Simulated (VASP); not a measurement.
These are LDA (Ceperley-Alder, Perdew-Zunger), VASP's LDA PAW potentials (set 64) (plane waves; VASP) values and carry that method's errors.

VASP ran on this input.

**KPOINTS**
```
Automatic
0
gamma
 5 5 6
```

### POSCAR
```
LaCo5
1
    5.0226800000     0.0000000000     0.0000000000
   -2.5113400000     4.3497680000     0.0000000000
    0.0000000000     0.0000000000     3.9603900000
La Co
1 5
Direct
 -0.0040290000  -0.0135220000   0.0043640000
  0.3513850000   0.6762010000  -0.0045240000
  0.6705580000   0.3311880000   0.0161280000
  0.4991370000   0.0105740000   0.4855740000
  0.4905520000   0.4961800000   0.4999420000
 -0.0076030000   0.4993810000   0.4985160000
```

INCAR:
```
ALGO = Normal
EDIFF = 1E-6
ENCUT = 300
ISIF = 2
ISMEAR = -1
ISPIN = 2
LASPH = .True.
LCHARG = .False.
LMAXMIX = 6
LORBIT = 11
LREAL = .False.
LWAVE = .False.
NELM = 100
PREC = Accurate
SIGMA = 0.05
SYSTEM = LaCo5
```

POTCAR, in this order: La Co (LDA.64 set). Program: vasp_std. The INCAR's line for the spin-polarised start is left out here.

Output

OUTCAR:
```
 ion  position               nearest neighbor table
   1  0.996  0.986  0.004-   2 2.80   3 2.85   2 2.90   3 2.92   3 2.93   2 3.00   4 3.12   6 3.13
                             6 3.16   5 3.18   4 3.19   5 3.20   5 3.20   4 3.21   5 3.22   6 3.24
   2  0.351  0.676  0.995-   5 2.41   4 2.43   5 2.44   4 2.49   6 2.51   6 2.53   1 2.80   3 2.85
                             3 2.89   1 2.90   3 2.96   1 3.00
   3  0.671  0.331  0.016-   4 2.32   6 2.37   5 2.43   6 2.48   4 2.52   5 2.54   2 2.85   1 2.85
                             2 2.89   1 2.92   1 2.93   2 2.96
   4  0.499  0.011  0.486-   3 2.32   2 2.43   5 2.46   6 2.47   2 2.49   3 2.52   6 2.56   5 2.56
                             1 3.12   1 3.19   1 3.21   1 3.28
   5  0.491  0.496  0.500-   2 2.41   3 2.43   2 2.44   4 2.46   6 2.51   6 2.51   3 2.54   4 2.56
                             1 3.18   1 3.20   1 3.20   1 3.22
   6  0.992  0.499  0.499-   3 2.37   4 2.47   3 2.48   5 2.51   2 2.51   5 2.51   2 2.53   4 2.56
                             1 3.13   1 3.16   1 3.24   1 3.27
  LATTYP: Found a hexagonal cell.
 ALAT       =     5.0226800000
 C/A-ratio  =     0.7885013578
 Subroutine PRICEL returns:
 Original cell was already a primitive cell.
 Subroutine GETGRP returns: Found  1 space group operations
The static configuration has the point symmetry C_1 .
The dynamic configuration has the point symmetry C_1 .
The overall configuration has the point symmetry C_1 .
 Subroutine INISYM returns: Found  1 space group operations
 Subroutine IBZKPT returns following result:
 Found     76 irreducible k-points:

 Following reciprocal coordinates:
            Coordinates               Weight
  0.000000  0.000000  0.000000      1.000000
  0.200000  0.000000  0.000000      2.000000
  0.000000  0.200000  0.000000      2.000000
 -0.200000  0.200000  0.000000      2.000000
  0.400000  0.000000  0.000000      2.000000
  0.000000  0.400000  0.000000      2.000000
 -0.400000  0.400000  0.000000      2.000000
  0.200000  0.200000  0.000000      2.000000
 -0.200000  0.400000  0.000000      2.000000
 -0.400000  0.200000  0.000000      2.000000
  0.400000  0.200000  0.000000      2.000000
 -0.200000 -0.400000  0.000000      2.000000
...
```

File OSZICAR:
```
       N       E                     dE             d eps       ncg     rms          rms(c)
DAV:   1     0.333726030481E+03    0.33373E+03   -0.15279E+04 12832   0.136E+03
DAV:   2    -0.438658629618E+01   -0.33811E+03   -0.31266E+03 13046   0.297E+02
DAV:   3    -0.493519023630E+02   -0.44965E+02   -0.39070E+02 13114   0.124E+02
DAV:   4    -0.550494393069E+02   -0.56975E+01   -0.53111E+01 23587   0.378E+01
DAV:   5    -0.552991106381E+02   -0.24967E+00   -0.24390E+00 18846   0.864E+00    0.341E+01
DAV:   6    -0.777989155409E+02   -0.22500E+02   -0.39404E+02 21938   0.278E+02    0.656E+01
DAV:   7    -0.588525659745E+02    0.18946E+02   -0.13603E+02 18530   0.166E+02    0.398E+01
DAV:   8    -0.494543396417E+02    0.93982E+01   -0.32841E+01 18834   0.815E+01    0.201E+01
DAV:   9    -0.478326461426E+02    0.16217E+01   -0.12493E+01 16943   0.473E+01    0.162E+01
DAV:  10    -0.468991260090E+02    0.93352E+00   -0.51656E+00 16902   0.330E+01    0.930E+00
DAV:  11    -0.462586599144E+02    0.64047E+00   -0.28227E+00 22289   0.203E+01    0.454E+00
DAV:  12    -0.464006569945E+02   -0.14200E+00   -0.25959E+00 22252   0.215E+01    0.111E+01
DAV:  13    -0.459798105421E+02    0.42085E+00   -0.14581E+00 23177   0.195E+01    0.191E+00
DAV:  14    -0.459594075127E+02    0.20403E-01   -0.19851E-01 21421   0.438E+00    0.154E+00
DAV:  15    -0.459522873002E+02    0.71202E-02   -0.38867E-02 19779   0.284E+00    0.103E+00
DAV:  16    -0.459431689512E+02    0.91183E-02   -0.21611E-02 24038   0.150E+00    0.562E-01
DAV:  17    -0.459416251702E+02    0.15438E-02   -0.60331E-03 22807   0.686E-01    0.248E-01
DAV:  18    -0.459415664670E+02    0.58703E-04   -0.82748E-04 19236   0.247E-01    0.129E-01
DAV:  19    -0.459415257065E+02    0.40761E-04   -0.13157E-04 23336   0.131E-01    0.471E-02
DAV:  20    -0.459415243886E+02    0.13178E-05   -0.40424E-05 18678   0.536E-02    0.217E-02
DAV:  21    -0.459415237002E+02    0.68846E-06   -0.80110E-06 16384   0.317E-02
   1 F= -.45941524E+02 E0= -.45899678E+02  d E =-.836920E-01  mag=     6.5692
```

### OUTCAR
```
------------------------ aborting loop because EDIFF is reached ----------------------------------------
  FORCE on cell =-STRESS in cart. coord.  units (eV):
  Direction    XX          YY          ZZ          XY          YZ          ZX
  --------------------------------------------------------------------------------------
  Total       -6.1047195     -6.2248578     -6.5854897      0.1229176     -0.0770696      0.0031468
  in kB     -113.0411947   -115.2657969   -121.9436241      2.2760675     -1.4270989      0.0582697
  external PRESSURE =    -116.7502053 kB  Pullay stress =       0.0000000 kB
  volume of cell :       86.52
      direct lattice vectors                 reciprocal lattice vectors
     5.022680000  0.000000000  0.000000000     0.199096896  0.114948659  0.000000000
    -2.511340000  4.349768000  0.000000000     0.000000000  0.229897319  0.000000000
     0.000000000  0.000000000  3.960390000     0.000000000  0.000000000  0.252500385
 POSITION                                       TOTAL-FORCE (eV/Angst)
 -----------------------------------------------------------------------------------
      2.52506      4.29095      0.01728        -0.047726      0.404967     -0.147418
      0.06672      2.94132      3.94247        -0.118710     -0.106608     -0.049523
      2.53627      1.44059      0.06387        -0.100565     -0.040822     -0.497976
      2.48045      0.04599      1.92306         0.041190     -0.311156      0.476976
      1.21781      2.15827      1.97997        -0.088384      0.037750      0.060617
      3.73038      2.17219      1.97432         0.314194      0.015870      0.157324
 -----------------------------------------------------------------------------------
    total drift:                                0.000924      0.000252     -0.000879
  FREE ENERGIE OF THE ION-ELECTRON SYSTEM (eV)
  ---------------------------------------------------
  free  energy   TOTEN  =       -45.9415237002 eV

  energy  without entropy=      -45.8578317125  energy(sigma->0) =      -45.89967771

 total charge

# of ion       s       p       d       f       tot
--------------------------------------------------
    1        2.065   5.606   0.852   0.200   8.723
    2        0.505   0.419   7.292   0.000   8.216
    3        0.514   0.433   7.301   0.000   8.248
    4        0.513   0.446   7.264   0.000   8.224
    5        0.509   0.439   7.260   0.000   8.208
    6        0.505   0.430   7.260   0.000   8.195
--------------------------------------------------
tot          4.612   7.774  37.228   0.200  49.814

 magnetization (x)

# of ion       s       p       d       f       tot
--------------------------------------------------
    1       -0.009  -0.013  -0.127  -0.024  -0.173
    2        0.004  -0.025   1.427   0.000   1.405
    3        0.004  -0.026   1.420   0.000   1.398
    4       -0.007  -0.025   1.404   0.000   1.372
    5       -0.006  -0.025   1.410   0.000   1.378
    6       -0.006  -0.025   1.409   0.000   1.377
--------------------------------------------------
tot         -0.020  -0.140   6.942  -0.024   6.758
```
(Selected blocks of OUTCAR.)

At this cut-off the stress carries a Pulay error, which pulls relaxed volumes low. The run has a spin-polarised start.

The structure comes from a computed database's LaCo5 entry (P6/mmm); how it stands against other phases isn't given here. The cell was not relaxed at this level, atoms are displaced from their ideal sites.
